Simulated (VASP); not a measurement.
A convergence study with VASP on TiC (space group no. 225 when undisturbed): one setting is varied, all else stays as given below, so the limit is that of these other settings. One atom is moved off its site, so that forces are finite.

```xyz
2
Lattice="0.0000 2.1585 2.1585 2.1585 0.0000 2.1585 2.1585 2.1585 0.0000" Properties=species:S:1:pos:R:3 pbc="T T T"
Ti     0.0000     0.0000     0.0500
C      2.1585     2.1585     2.1585
```

These are PBE GGA, VASP's PBE PAW potentials (set 64) (plane waves; VASP) values and carry that method's errors. The tightest run used: 960 eV cut-off, 13×13×13 Γ-centred mesh, Fermi-Dirac smearing of 0.10 eV, potentials Ti_sv C.

Question: The settings run are ENCUT = 140; ENCUT = 160; ENCUT = 180; ENCUT = 200; ENCUT = 220; ENCUT = 240; ENCUT = 280; ENCUT = 320; ENCUT = 360; ENCUT = 440; ENCUT = 480; ENCUT = 540; ENCUT = 600; ENCUT = 700; ENCUT = 800; ENCUT = 960. From which on does the energy per atom stay within 0.005 eV/atom of the tightest run?

Answer: From ENCUT = 440 on: it is off by 0.0025 there and by no more than 0.005 in any finer run, while ENCUT = 360 is off by 0.0077.
```
setting      E (eV/atom)  pressure (GPa)  largest force (eV/Å)  plane waves  difference judged (eV/atom)
-----------  -----------  --------------  --------------------  -----------  ---------------------------
ENCUT = 140      -9.2248         -289.18                 1.201           80                       0.1253
ENCUT = 160      -9.4849         -160.37                 1.142          100                       0.1348
ENCUT = 180      -9.5882          -90.03                 0.868          118                       0.2381
ENCUT = 200      -9.4661          -53.12                 0.592          138                       0.1160
ENCUT = 220      -9.3558          -35.22                 0.448          169                       0.0057
ENCUT = 240      -9.3396          -23.48                 0.422          178                       0.0105
ENCUT = 280      -9.3409           -8.74                 0.473          222                       0.0092
ENCUT = 320      -9.3469           -2.65                 0.476          276                       0.0033
ENCUT = 360      -9.3424           -0.11                 0.476          331                       0.0077
ENCUT = 440      -9.3476            2.77                 0.486          440                       0.0025
ENCUT = 480      -9.3477            3.26                 0.484          531                       0.0025
ENCUT = 540      -9.3474            3.37                 0.484          584                       0.0028
ENCUT = 600      -9.3477            3.26                 0.484          686                       0.0024
ENCUT = 700      -9.3492            3.22                 0.485          877                       0.0009
ENCUT = 800      -9.3499            3.31                 0.485         1046                       0.0002
ENCUT = 960      -9.3501            3.38                 0.485         1381                       0.0000
```

Left out are rungs that failed or repeat a setting and relaxations that didn't move; long series are thinned to 24 rows.

The structure is a typed TiC crystal (space group no. 225). The cell was not relaxed at this level, it is distorted from the ideal structure.
